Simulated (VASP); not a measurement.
```yaml
crystal:
  lattice:
    - [-2.22820, 2.29832, 2.24126]
    - [2.22820, -2.29832, 2.24126]
    - [2.22820, 2.29832, -2.24126]
  atoms:
    - { symbol: Eu, position: [0.00000, 0.00000, 0.00000] }
```

The base run (VASP): PBE GGA, plane waves, VASP's PBE PAW potentials (set 64). Settings: 400 eV cut-off, 10×10×10 Γ-centred mesh, first-order Methfessel-Paxton smearing of 0.10 eV, potentials Eu_2.

The 4f electrons are frozen in the core of the lanthanide potential, so the 4f levels and their magnetism are missing.

One setting is varied; ΔE counts from the base run. The base run took about 20 core-seconds. The timings are rough (shared machines, no repeats); factors under 2 mean little.

Pressures at a finite cut-off, here 400 eV, hold a Pulay part, which wasn't tested here.

| setting | cost over the base run | electronic steps | bands | ΔE (meV/atom) | pressure (GPa) |
|---|---|---|---|---|---|
| NBANDS = 5 | within a factor of 2 | 10 | 5 | 0.0 | -0.44 |
| NBANDS = 6 | within a factor of 2 | 10 | 6 | 0.0 | -0.44 |
| base run | reference | 10 | 8 | 0.0 | -0.44 |
| NBANDS = 12 | within a factor of 2 | 10 | 12 | 0.0 | -0.44 |
| NBANDS = 16 | within a factor of 2 | 10 | 16 | 0.0 | -0.44 |

Left out are runs that failed, have no time on record or changed the cell.

The crystal is Eu metal in the bcc structure. The cell was not relaxed at this level, it is distorted from the ideal structure.
